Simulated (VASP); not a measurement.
Write the native input for VASP 6.6.1 that does the following.

```yaml
Task: relaxation of cell and atoms
Functional: PBE
Potentials_or_basis: VASP PAW PBE potentials, release 64 (Be, Cd, O)
Cutoff: 520 eV
k_mesh: 5 × 3 × 3
Occupations: gaussian, width 0.15 eV
Spin: no spin polarisation
Further_INCAR_settings: PREC = Normal; ALGO = Fast; EDIFF = 0.0001; IBRION = 2; EDIFFG = -0.08; NSW = 24; ISIF = 3
```

The structure of BeCdO2 lies in POSCAR:

```
BeCdO2
1.0
    2.8187445500      0.0000000000      0.0000000000
    0.0000000000      4.7176258900      0.0000000000
    0.0000000000      0.0000000000      6.2487592400
Be Cd O
2 2 4
Direct
    0.5000000000      0.5000000000      0.3669999900
    0.0000000000      0.0000000000      0.6330000100
    0.5000000000      0.5000000000      0.8735000000
    0.0000000000      0.0000000000      0.1265000000
    0.5000000000      0.0000000000      0.3280000200
    0.0000000000      0.5000000000      0.6719999800
    0.5000000000      0.0000000000      0.9180000200
    0.0000000000      0.5000000000      0.0819999800
```

The cell was built by a generator and needn't be a form met in nature.

These files were run (other wordings do the same):

INCAR

```
SYSTEM = BeCdO2
PREC = Normal
ENCUT = 520
EDIFF = 1E-4
ISMEAR = 0
SIGMA = 0.15
LREAL = .FALSE.
LASPH = .TRUE.
NELM = 60
ALGO = Fast
ISIF = 3
LWAVE = .FALSE.
LCHARG = .FALSE.
GGA = PE
IBRION = 2
NSW = 24
EDIFFG = -0.08
```

KPOINTS

```
Automatic mesh
0
G
  5 3 3
  0 0 0
```

Potentials or basis: VASP PAW PBE potentials, release 64 (Be, Cd, O).

Run with:

```console
$ cat potpaw_PBE.64/Be/POTCAR potpaw_PBE.64/Cd/POTCAR potpaw_PBE.64/O/POTCAR > POTCAR
$ mpirun -np 1 vasp_std > vasp.out
```

Results of the run:

| Quantity | Value |
| --- | --- |
| Relaxed volume | 9.99 Å³/atom |
| Relaxed cell | a = 2.773 Å, b = 4.642 Å, c = 6.213 Å, α = 90.00°, β = 90.00°, γ = 90.00° |
| Space group after relaxing (to 0.05 Å) | Pmmn (No. 59) |
| Energy gained by relaxing | 1603.9 meV/atom |
| Ionic steps | 16 |
| Pressure after relaxing | 1.0 GPa |
| Largest force after relaxing | 0.040 eV/Å |
| Band gap on the k mesh | 0.76 eV, indirect (least direct gap 1.06 eV) |

Caveat: the k mesh is coarse (spacing up to 0.45 Å⁻¹), so the values aren't converged; an odd mesh through Γ misses points on the zone boundary, where band edges often lie; the relaxation stopped at a loose force limit of 0.08 eV/Å, so its end isn't a converged minimum.

It took 2.9 min on 1 thread of Intel(R) Xeon(R) Platinum 8259CL CPU @ 2.50GHz (Skylake/Cascade Lake), on a shared host, peak memory 0.16 GiB.
